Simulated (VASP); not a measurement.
```
CELL_PARAMETERS angstrom
      0.00000     3.60570     3.60570
      3.60570     0.00000     3.60570
      3.60570     3.60570     0.00000
ATOMIC_POSITIONS crystal
  K  0.00000 0.00000 0.00000
  I  0.50000 0.50000 0.50000
```

The base run (VASP): PBE GGA, plane waves, VASP's PBE PAW potentials (set 64). Settings: 400 eV cut-off, 6×6×6 Γ-centred mesh, Gaussian smearing of 0.050 eV, potentials K_sv I.

One setting is varied; ΔE counts from the most expensive setting. The base run took about 8 core-seconds. Costs are core time on shared hosts, one run each; read them as rough ratios.

The pressure holds a Pulay error that falls with the cut-off, as the column shows.

```tsv
setting	cost over the base run	electronic steps	ΔE (meV/atom)	pressure (GPa)
ENCUT = 175	about 1/2	13	-8.8	-3.15
base run	reference	13	0.2	-0.11
ENCUT = 475	within a factor of 2	13	0.2	-0.10
ENCUT = 500	within a factor of 2	13	0.1	-0.11
ENCUT = 650	about 2 times	13	0.0	-0.10
ENCUT = 675	about 2 times	13	0.0	-0.09
ENCUT = 775	about 3 times	13	0.0	-0.10
ENCUT = 700	about 4 times	13	0.0	-0.09
```

The 700 eV run took longer than the 775 eV run in as many electronic steps. That is timing noise from the shared hosts, not an effect of the cut-off.

 

Left out are runs that failed, have no time on record or changed the cell.

The compound is KI in the rock salt structure. The cell was not relaxed at this level.
